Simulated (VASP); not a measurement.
# YVO4 (zircon) (I4_1/amd) in VASP: notebook, part 2 of 2

VASP 6.6.1.

## Step 3: Relaxation of cell and atoms, PBEsol

This run uses another cell than the first one, of 13.28 Å³/atom, 1.011 times its volume.

INCAR

```
PREC = Accurate
ENCUT = 600
EDIFF = 1E-6
ISMEAR = 0
SIGMA = 0.01
LREAL = F
LASPH = T
NELM = 100
ALGO = Normal
ISIF = 3
LWAVE = F
LCHARG = F
GGA = PS
IBRION = 2
NSW = 80
EDIFFG = -0.002
```

KPOINTS

```
regular mesh
0
Gamma
  4 4 4
```

POSCAR

```
YVO4
1.0
   -3.5590000000      3.5590000000      3.1445000000
    3.5590000000     -3.5590000000      3.1445000000
    3.5590000000      3.5590000000     -3.1445000000
Y V O
2 2 8
Direct
    0.8750000000      0.1250000000      0.7500000000
    0.1250000000      0.8750000000      0.2500000000
    0.6250000000      0.3750000000      0.2500000000
    0.3750000000      0.6250000000      0.7500000000
    0.6402000000      0.2119000000      0.4283000000
    0.3598000000      0.7881000000      0.5717000000
    0.2119000000      0.2836000000      0.5717000000
    0.7881000000      0.7164000000      0.4283000000
    0.2836000000      0.2119000000      0.0717000000
    0.7164000000      0.7881000000      0.9283000000
    0.2119000000      0.6402000000      0.9283000000
    0.7881000000      0.3598000000      0.0717000000
```

Potentials or basis: VASP PAW PBE potentials, release 64 (Y_sv, V_sv, O).

Command:

```bash
$ cat potpaw_PBE.64/Y_sv/POTCAR potpaw_PBE.64/V_sv/POTCAR potpaw_PBE.64/O/POTCAR > POTCAR
$ mpirun -np 1 vasp_std > vasp.out
```

OUTCAR:

```text
PREC = Accurate
   ENCUT = 600
   EDIFF = 1E-6
   ISMEAR = 0
   LREAL = F
   LASPH = T
   NELM = 100
   ISIF = 3
   GGA = PS
   IBRION = 2
   NSW = 80
   EDIFFG = -0.002

 ion  position               nearest neighbor table
   1  0.875  0.125  0.750-   5 2.35   8 2.35   9 2.35  12 2.35   7 2.47  10 2.47  11 2.47   6 2.47
                             4 3.14   4 3.14   2 3.89   2 3.89   2 3.89   2 3.89
   2  0.125  0.875  0.250-   6 2.35   7 2.35  10 2.35  11 2.35   9 2.47   5 2.47   8 2.47  12 2.47
                             3 3.14   3 3.14   1 3.89   1 3.89   1 3.89   1 3.89
   3  0.625  0.375  0.250-   5 1.63   8 1.63   9 1.63  12 1.63   2 3.14   2 3.14
   4  0.375  0.625  0.750-   6 1.63   7 1.63  10 1.63  11 1.63   1 3.14   1 3.14
   5  0.640  0.212  0.428-   3 1.63   1 2.35   2 2.47
   6  0.360  0.788  0.572-   4 1.63   2 2.35   1 2.47
   7  0.212  0.284  0.572-   4 1.63   2 2.35   1 2.47
   8  0.788  0.716  0.428-   3 1.63   1 2.35   2 2.47
   9  0.284  0.212  0.072-   3 1.63   1 2.35   2 2.47
  10  0.716  0.788  0.928-   4 1.63   2 2.35   1 2.47
  11  0.212  0.640  0.928-   4 1.63   2 2.35   1 2.47
  12  0.788  0.360  0.072-   3 1.63   1 2.35   2 2.47

  LATTYP: Found a body centered tetragonal cell.
 ALAT       =     7.1180000000
 C/A-ratio  =     0.8835347008

  Lattice vectors:

 A1 = (  -3.5590000000,   3.5590000000,   3.1445000000)
 A2 = (   3.5590000000,  -3.5590000000,   3.1445000000)
 A3 = (   3.5590000000,   3.5590000000,  -3.1445000000)

Analysis of symmetry for initial positions (statically):
=====================================================================
 Subroutine PRICEL returns:
 Original cell was already a primitive cell.

 Routine SETGRP: Setting up the symmetry group for a
 body centered tetragonal supercell.

 Subroutine GETGRP returns: Found 16 space group operations
 (whereof  4 operations were pure point group operations)
 out of a pool of 16 trial point group operations.

The static configuration has the point symmetry C_2h.
 The point group associated with its full space group is D_4h.

Analysis of symmetry for dynamics (positions and initial velocities):
=====================================================================
 Subroutine PRICEL returns:
 Original cell was already a primitive cell.

 Routine SETGRP: Setting up the symmetry group for a
 body centered tetragonal supercell.

 Subroutine GETGRP returns: Found 16 space group operations
 (whereof  4 operations were pure point group operations)
 out of a pool of 16 trial point group operations.

The dynamic configuration has the point symmetry C_2h.
 The point group associated with its full space group is D_4h.

 Subroutine INISYM returns: Found 16 space group operations
 (whereof  4 operations are pure point group operations),
 and found     1 'primitive' translations

----------------------------------------------------------------------------------------

                                     Primitive cell

  volume of cell :     159.3190

  direct lattice vectors                    reciprocal lattice vectors
    -3.559000000  3.559000000  3.144500000     0.000000000  0.140488901  0.159007791
     3.559000000 -3.559000000  3.144500000     0.140488901  0.000000000  0.159007791
     3.559000000  3.559000000 -3.144500000     0.140488901  0.140488901  0.000000000

  length of vectors
     5.934715010  5.934715010  5.934715010     0.212180605  0.212180605  0.198681310

  position of ions in fractional coordinates (direct lattice)
     0.875000000  0.125000000  0.750000000
     0.125000000  0.875000000  0.250000000
     0.625000000  0.375000000  0.250000000
[... 80 lines left out ...]
   LSORBIT =      F    spin-orbit coupling
   LASPH  =      T    aspherical Exc in radial PAW
   ENCUT  =  600.0 eV  44.10 Ry    6.64 a.u.  11.85 11.85 11.85*2*pi/ulx,y,z
   NELM   =    100;   NELMIN=  2; NELMDL= -5     # of ELM steps
   EDIFF  = 0.1E-05   stopping-criterion for ELM
   LREAL  =      F    real-space projection
   EDIFFG = -.2E-02   stopping-criterion for IOM
[... 14 lines left out ...]
   IALGO  =     38    algorithm
   IMIX   =      4    mixing-type and parameters
     AMIX     =   0.40;   BMIX     =  1.00
     AMIX_MAG =   1.60;   BMIX_MAG =  1.00
  volume/ion in A,a.u.               =      13.28        89.59
  Fermi-wavevector in a.u.,A,eV,Ry     =   1.382747  2.613013 26.014193  1.911989
  Thomas-Fermi vector in A             =   2.507409
   LORBIT       =      0    0 simple, 1 ext, 2 COOP (PROOUT), +10 PAW based schemes
   GGA     = PS    functional components
   LHFCALC =     F    Hartree Fock is set to
   AEXX    =    0.0000 exact exchange contribution
   IVDW    =     0    specifies the selected vdW correction
   LEPSILON=     F    determine dielectric tensor
   LRPA    =     F    only Hartree local field effects (RPA)
 conjugate gradient relaxation of ions
 non-spin polarized calculation
 Gauss-broadening in eV      SIGMA  =   0.01
  energy-cutoff  :      600.00
  volume of cell :      159.32
 maximum number of plane-waves:      5332
   NGX = 23   NGY = 23   NGZ = 23

--------------------------------------- Ionic step        1  -------------------------------------------

 number of electron      96.0000006 magnetization

 Free energy of the ion-electron system (eV)
  ---------------------------------------------------
  ext. energy  EPLUGINS =         0.00000000
  ---------------------------------------------------
  free energy    TOTEN  =      -110.21305318 eV

  energy without entropy =     -110.21305318  energy(sigma->0) =     -110.21305318

------------------------ aborting loop because EDIFF is reached ----------------------------------------

  FORCE on cell =-STRESS in cart. coord.  units (eV):
  Direction    XX          YY          ZZ          XY          YZ          ZX
  --------------------------------------------------------------------------------------
  -------------------------------------------------------------------------------------
  Total       10.1835241     10.1835241     11.6171424      0.0000000      0.0000000      0.0000000
  in kB      102.4097044    102.4097044    116.8267591      0.0000000      0.0000000      0.0000000
  external PRESSURE =     107.2153893 kB  Pullay stress =       0.0000000 kB
[... 33 lines left out ...]
--------------------------------------- Ionic step        2  -------------------------------------------

 number of electron      96.0000003 magnetization

 E-fermi :   0.6161     XC(G=0):  -9.9179

 val. band max:        0.5495760685   @ k =   0.0000   0.0000   0.0000
 cond. band min:       2.1863095747   @ k =   0.0000   0.0000   0.0000
 fundamental gap:      1.6367335062
 Fermi energy:         0.6160767040

 k-point     1 :       0.0000    0.0000    0.0000
  band No.  band energies     occupation
      1     -63.8813      2.00000
      2     -63.8810      2.00000
      3     -39.2427      2.00000
      4     -39.2274      2.00000
      5     -37.8219      2.00000
      6     -37.8216      2.00000
[... 854 lines left out ...]
  FREE ENERGIE OF THE ION-ELECTRON SYSTEM (eV)
  ---------------------------------------------------
  free  energy   TOTEN  =      -111.3945490173 eV

  energy  without entropy=     -111.3945490173  energy(sigma->0) =     -111.39454902

[... ionic steps 4 to 22 ...]

--------------------------------------- Ionic step       23  -------------------------------------------

 number of electron      96.0000002 magnetization

------------------------ aborting loop because EDIFF is reached ----------------------------------------
[... 87 lines left out ...]
--------------------------------------- Ionic step       25  -------------------------------------------

 number of electron      96.0000002 magnetization

 Free energy of the ion-electron system (eV)
  ---------------------------------------------------
  ext. energy  EPLUGINS =         0.00000000
  ---------------------------------------------------
  free energy    TOTEN  =      -111.57716981 eV

  energy without entropy =     -111.57716981  energy(sigma->0) =     -111.57716981

 E-fermi :   1.4593     XC(G=0): -10.5256

 val. band max:        1.3370780808   @ k =   0.0000   0.0000   0.0000
 cond. band min:       4.2252248400   @ k =   0.0000   0.0000   0.0000
 fundamental gap:      2.8881467592
 Fermi energy:         1.4593409918

 k-point     1 :       0.0000    0.0000    0.0000
  band No.  band energies     occupation
      1     -61.9754      2.00000
      2     -61.9748      2.00000
      3     -38.1648      2.00000
      4     -38.1380      2.00000
      5     -36.1971      2.00000
      6     -36.1969      2.00000
[... 808 lines left out ...]
  FREE ENERGIE OF THE ION-ELECTRON SYSTEM (eV)
  ---------------------------------------------------
  free  energy   TOTEN  =      -111.5771698054 eV

  energy  without entropy=     -111.5771698054  energy(sigma->0) =     -111.57716981

 reached required accuracy - stopping structural energy minimisation
```

Wall time 33 min (1 thread of AMD EPYC 9R14 (Zen 4), shared host); peak memory 0.43 GiB.

What came out:

```yaml
Free_energy: -111.5772 eV
Relaxed_volume: 13.13 Å³/atom
Relaxed_cell: a = 5.915 Å, b = 5.915 Å, c = 5.915 Å, α = 106.17°, β = 106.17°, γ = 116.29°
Space_group_after_relaxing_to_0.05_Å: I4_1/amd (No. 141)
Energy_gained_by_relaxing: 113.7 meV/atom
Ionic_steps: 25
Pressure_after_relaxing: 0.0 GPa
Band_gap_on_the_k_mesh: 2.89 eV, direct
```

The path:
```
step  energy change (eV)  largest force (eV/Å)  pressure (GPa)  volume (Å³)
   1              0.0000                4.4161           10.72       159.32
   2              3.8630                4.8837          -23.28       180.69
   3             -1.1815                0.2058           -6.10       165.24
   4             -1.1916                0.3497           -5.11       164.77
   5             -1.1923                0.4171           -4.81       164.63
   6             -1.3528                0.1471            0.35       157.14
   7             -1.3528                0.1470            0.34       157.14
   8             -1.3581                0.1383           -0.20       157.40
   9             -1.3586                0.1727           -0.44       157.51
  10             -1.3617                0.1089           -0.18       157.40
  11             -1.3634                0.0120            0.21       157.25
  12             -1.3638                0.0086            0.12       157.38
  13             -1.3640                0.0062            0.05       157.48
  14             -1.3641                0.0045           -0.10       157.69
  15             -1.3641                0.0042           -0.08       157.65
  16             -1.3641                0.0043           -0.06       157.62
  17             -1.3641                0.0040           -0.07       157.63
  18             -1.3641                0.0075            0.00       157.59
  19             -1.3641                0.0101            0.04       157.57
  20             -1.3641                0.0099            0.04       157.57
  21             -1.3641                0.0086            0.01       157.58
  22             -1.3641                0.0087            0.02       157.58
  23             -1.3641                0.0088            0.03       157.57
  24             -1.3641                0.0089            0.04       157.57
  25             -1.3641                0.0015            0.00       157.58
```

Final structure:
```xyz
12
Lattice="-3.5525 3.5525 3.1217 3.5525 -3.5525 3.1217 3.5525 3.5525 -3.1217" Properties=species:S:1:pos:R:3 pbc="T T T"
Y     0.0000    5.3287    0.7804
Y     3.5525   -1.7762    2.3413
V     0.0000    1.7762    2.3413
V     3.5525    1.7762    0.7804
O     0.0000    3.0904    1.2482
O     3.5525    0.4620    1.8735
O     2.2383    1.7762   -0.3127
O     1.3142    1.7762    3.4343
O     0.0000    0.4620    1.2482
O     3.5525    3.0904    1.8735
O     4.8667    1.7762   -0.3127
O    -1.3142    1.7762    3.4343
```

Levels at points of the mesh, in eV from the valence-band top:
```
           k point  band 45  band 46  band 47  band 48  band 49  band 50  band 51  band 52
(0.00, 0.00, 0.00)    -0.40    -0.39    -0.39     0.00     2.89     3.62     3.84     3.89
(0.50, 0.00, 0.00)    -0.89    -0.78    -0.15    -0.15     3.66     3.76     3.77     3.80
(0.50, 0.50, 0.00)    -0.79    -0.79    -0.37    -0.37     3.60     3.60     3.77     3.77
(0.50, 0.50, 0.50)    -0.84    -0.84    -0.56    -0.56     3.65     3.65     3.95     3.95
```

Caveat: the PAW data sets were made with another functional, which shifts forces and pressure a little. As with any semilocal functional, this PBEsol gap is likely too small.

## Step 4: Single point, PBEsol

This run uses another cell than the first one, of 12.48 Å³/atom, 0.950 times its volume.

INCAR

```
PREC = Accurate
ENCUT = 520
EDIFF = 1E-7
ISMEAR = 0
SIGMA = 0.01
LREAL = False
LASPH = True
NELM = 100
ALGO = Normal
ISIF = 2
LWAVE = False
LCHARG = False
GGA = PS
NBANDS = 60
```

KPOINTS is that of step 3.

POSCAR

```
YVO4
1.0
   -3.4846628384      3.4846628384      3.0823332838
    3.4846628384     -3.4846628384      3.0823332838
    3.4846628384      3.4846628384     -3.0823332838
Y V O
2 2 8
Direct
    0.8750000000      0.1250000000      0.7500000000
    0.1250000000      0.8750000000      0.2500000000
    0.6250000000      0.3750000000      0.2500000000
    0.3750000000      0.6250000000      0.7500000000
    0.6361959920      0.1994404196      0.4367555724
    0.3638040080      0.8005595804      0.5632444276
    0.1994404196      0.2626848472      0.5632444276
    0.8005595804      0.7373151528      0.4367555724
    0.2626848472      0.1994404196      0.0632444276
    0.7373151528      0.8005595804      0.9367555724
    0.1994404196      0.6361959920      0.9367555724
    0.8005595804      0.3638040080      0.0632444276
```

Command:

```bash
$ cat potpaw_PBE.64/Y_sv/POTCAR potpaw_PBE.64/V_sv/POTCAR potpaw_PBE.64/O/POTCAR > POTCAR
$ mpirun -np 1 vasp_std > vasp.out
```

It took 2.9 min on 1 thread of AMD EPYC 9R14 (Zen 4), shared host; peak memory 0.36 GiB.

Results (log left out):

```
Free energy            : -111.3467 eV
Pressure               : 8.6 GPa
Largest force          : 0.153 eV/Å
Band gap on the k mesh : 2.96 eV, direct
```

Forces on the atoms (eV/Å):
```
Y    0.000  0.000  0.000
Y    0.000  0.000  0.000
V    0.000  0.000  0.000
V    0.000  0.000  0.000
O    0.000  0.122 -0.093
O    0.000 -0.122  0.093
O   -0.122  0.000 -0.093
O    0.122  0.000  0.093
O    0.000 -0.122 -0.093
O    0.000  0.122  0.093
O    0.122  0.000 -0.093
O   -0.122  0.000  0.093
```

Stress tensor (GPa, compression positive):
```
8.49 0.00 0.00
0.00 8.49 0.00
0.00 0.00 8.85
```

Levels at points of the mesh, in eV from the valence-band top:
| k point | band 45 | band 46 | band 47 | band 48 | band 49 | band 50 | band 51 | band 52 |
| --- | --- | --- | --- | --- | --- | --- | --- | --- |
| (0.00, 0.00, 0.00) | -0.42 | -0.35 | -0.35 | 0.00 | 2.96 | 3.78 | 3.98 | 4.01 |
| (0.50, 0.00, 0.00) | -0.92 | -0.83 | -0.18 | -0.11 | 3.77 | 3.90 | 3.92 | 3.92 |
| (0.50, 0.50, 0.00) | -0.82 | -0.82 | -0.39 | -0.39 | 3.73 | 3.73 | 3.91 | 3.91 |
| (0.50, 0.50, 0.50) | -0.90 | -0.90 | -0.53 | -0.53 | 3.80 | 3.80 | 4.10 | 4.10 |

Caveat: the PAW data sets were made with another functional, which shifts forces and pressure a little. A k mesh can miss the band edges.

## Step 5: Relaxation of cell and atoms, PBEsol, target pressure 8 GPa, at which the enthalpy is minimised

This run uses another cell than the first one, of 12.78 Å³/atom, 0.973 times its volume.

INCAR

```
  PREC = Accurate
  ENCUT = 600
  EDIFF = 1E-6
  ISMEAR = 0
  SIGMA = 0.01
  LREAL = False
  LASPH = True
  NELM = 100
  ALGO = Normal
  ISIF = 3
  LWAVE = False
  LCHARG = False
  GGA = PS
  IBRION = 2
  NSW = 80
  EDIFFG = -0.002
  PSTRESS = 80.0
```

KPOINTS is that of step 4.

POSCAR

```
YVO4
1.0
   -3.5164681830      3.5164681830      3.1005947655
    3.5164681830     -3.5164681830      3.1005947655
    3.5164681830      3.5164681830     -3.1005947655
Y V O
2 2 8
Direct
    0.8750000000      0.1250000000      0.7500000000
    0.1250000000      0.8750000000      0.2500000000
    0.6250000000      0.3750000000      0.2500000000
    0.3750000000      0.6250000000      0.7500000000
    0.6356739372      0.1998456285      0.4358283087
    0.3643260628      0.8001543715      0.5641716913
    0.1998456285      0.2640173197      0.5641716913
    0.8001543715      0.7359826803      0.4358283087
    0.2640173197      0.1998456285      0.0641716913
    0.7359826803      0.8001543715      0.9358283087
    0.1998456285      0.6356739372      0.9358283087
    0.8001543715      0.3643260628      0.0641716913
```

Command:

```bash
$ cat potpaw_PBE.64/Y_sv/POTCAR potpaw_PBE.64/V_sv/POTCAR potpaw_PBE.64/O/POTCAR > POTCAR
$ mpirun -np 1 vasp_std > vasp.out
```

Wall time 22 min (1 thread of AMD EPYC 9R14 (Zen 4), shared host); peak memory 0.37 GiB.

The run converged. Its results:

```yaml
Free_energy: -111.3765 eV
Relaxed_volume: 12.48 Å³/atom
Relaxed_cell: a = 5.812 Å, b = 5.812 Å, c = 5.812 Å, α = 106.35°, β = 106.35°, γ = 115.90°
Space_group_after_relaxing_to_0.05_Å: I4_1/amd (No. 141)
Energy_change_on_relaxing_the_enthalpy_is_what_falls: +11.1 meV/atom
Ionic_steps: 22
Pressure_after_relaxing: 8.0 GPa
Band_gap_on_the_k_mesh: 2.94 eV, direct
```

The path:
```csv
step,energy change (eV),largest force (eV/Å),pressure (GPa),volume (Å³)
1,0.0000,0.1445,4.39,153.36
2,0.3076,0.4235,12.40,147.06
3,0.1263,0.2934,8.42,150.02
4,0.1673,0.3994,7.58,149.30
5,0.1344,0.0138,8.03,149.71
6,0.1327,0.0097,7.94,149.74
7,0.1318,0.0079,7.92,149.76
8,0.1374,0.0153,8.13,149.64
9,0.1341,0.0082,7.98,149.71
10,0.1348,0.0090,8.03,149.70
11,0.1345,0.0090,8.04,149.70
12,0.1343,0.0091,8.01,149.71
13,0.1351,0.0062,8.05,149.69
14,0.1350,0.0045,8.01,149.69
15,0.1351,0.0049,8.02,149.69
16,0.1338,0.0028,8.00,149.72
17,0.1334,0.0025,7.98,149.72
18,0.1336,0.0032,8.00,149.72
19,0.1335,0.0025,7.98,149.72
20,0.1335,0.0024,7.99,149.72
21,0.1341,0.0054,7.98,149.71
22,0.1338,0.0013,8.01,149.72
```

Final structure:
```
CELL_PARAMETERS angstrom
-3.48360 3.48360 3.08425
3.48360 -3.48360 3.08425
3.48360 3.48360 -3.08425
ATOMIC_POSITIONS crystal
Y 0.87500 0.12500 0.75000
Y 0.12500 0.87500 0.25000
V 0.62500 0.37500 0.25000
V 0.37500 0.62500 0.75000
O 0.63622 0.19915 0.43706
O 0.36378 0.80085 0.56294
O 0.19915 0.26209 0.56294
O 0.80085 0.73791 0.43706
O 0.26209 0.19915 0.06294
O 0.73791 0.80085 0.93706
O 0.19915 0.63622 0.93706
O 0.80085 0.36378 0.06294
```

Levels at points of the mesh, in eV from the valence-band top:
| k point | band 46 | band 47 | band 48 | band 49 | band 50 | band 51 |
| --- | --- | --- | --- | --- | --- | --- |
| (0.00, 0.00, 0.00) | -0.35 | -0.35 | 0.00 | 2.94 | 3.76 | 3.95 |
| (0.50, 0.00, 0.00) | -0.83 | -0.18 | -0.11 | 3.74 | 3.87 | 3.89 |
| (0.50, 0.50, 0.00) | -0.82 | -0.39 | -0.39 | 3.70 | 3.70 | 3.88 |
| (0.50, 0.50, 0.50) | -0.91 | -0.53 | -0.53 | 3.77 | 3.77 | 4.07 |

Caveat: the cell is relaxed towards a set pressure, so the enthalpy falls and the energy may rise; the PAW data sets were made with another functional, which shifts forces and pressure a little. A k mesh can miss the band edges.

## Step 6: Overview

| task | cell | cutoff (eV) | gap on the mesh (eV) | pressure (GPa) | largest force (eV/Å) |
| --- | --- | --- | --- | --- | --- |
| single point | a = 5.916 Å, angles 106.1, 106.1, 116.4°, 12 atoms | 520 | 2.91 | 0.6 | 0.14 |
| relaxation of cell and atoms | relaxed from a = 5.935 Å, angles 106.3, 106.3, 116.0°, 12 atoms | 600 | 2.89 | 0.0 | - |
| single point | a = 5.813 Å, angles 106.3, 106.3, 116.0°, 12 atoms | 520 | 2.96 | 8.6 | 0.15 |
| relaxation of cell and atoms | relaxed to 8 GPa from a = 5.860 Å, angles 106.3, 106.3, 116.1°, 12 atoms | 600 | 2.94 | 8.0 | - |

Alike in all rows: level PBEsol; potentials or basis VASP PAW PBE potentials, release 64 (Y_sv, V_sv, O); no spin polarisation; k mesh 4 × 4 × 4; smearing gaussian 0.01 eV.

Caveats: the PAW data sets were made with another functional, which shifts forces and pressure a little; the cell is relaxed towards a set pressure, so the enthalpy falls and the energy may rise (some runs).

Total energies depend on the potentials used, so only differences within one code and one set of settings carry meaning.
